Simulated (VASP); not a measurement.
Set up this calculation in VASP 6.6.1, as the native input.

```
Task                   : single point
Functional             : PBE
Potentials or basis    : VASP PAW PBE potentials, release 64 (Ir, Pt)
Cutoff                 : 520 eV
k mesh                 : 6 × 6 × 6
Occupations            : gaussian, width 0.1 eV
Spin                   : no spin polarisation
Dipole correction      : no
Further INCAR settings : ALGO = Fast; EDIFF = 1e-06; NBANDS = 16
```

The structure of IrPt lies in POSCAR:

```
IrPt
1.0
    0.0000000000      2.4794627073      2.4794627073
    2.4794627073      0.0000000000      2.4794627073
    2.4794627073      2.4794627073      0.0000000000
Ir Pt
1 1
Direct
    0.0000000000      0.0000000000      0.0000000000
    0.5000000000      0.5000000000      0.5000000000
```

The cell was built by a generator and needn't be a form met in nature.

These files were run (other wordings do the same):

INCAR

```
SYSTEM = IrPt
ALGO = Fast
EDIFF = 1E-6
ENCUT = 520
GGA = PE
ISIF = 2
ISMEAR = 0
LASPH = .TRUE.
LCHARG = .FALSE.
LREAL = .FALSE.
LWAVE = .FALSE.
NBANDS = 16
NELM = 100
PREC = Accurate
SIGMA = 0.1
```

KPOINTS

```
k-points
0
G
  6 6 6
  0 0 0
```

Potentials or basis: VASP PAW PBE potentials, release 64 (Ir, Pt).

Run with:

```bash
$ cat potpaw_PBE.64/Ir/POTCAR potpaw_PBE.64/Pt/POTCAR > POTCAR
$ mpirun -np 1 vasp_std > vasp.out
```

It gave:

The pressure is 42.0 GPa and the band gap on the k mesh is none (metal or under the smearing width).

Caveat: the k mesh is coarse (spacing up to 0.37 Å⁻¹), so the values aren't converged; the pressure on the cell as given is tens of GPa.

Wall time 16 s on 1 thread of Intel(R) Xeon(R) Platinum 8488C (Sapphire Rapids), with other jobs on the host, peak memory 0.15 GiB.
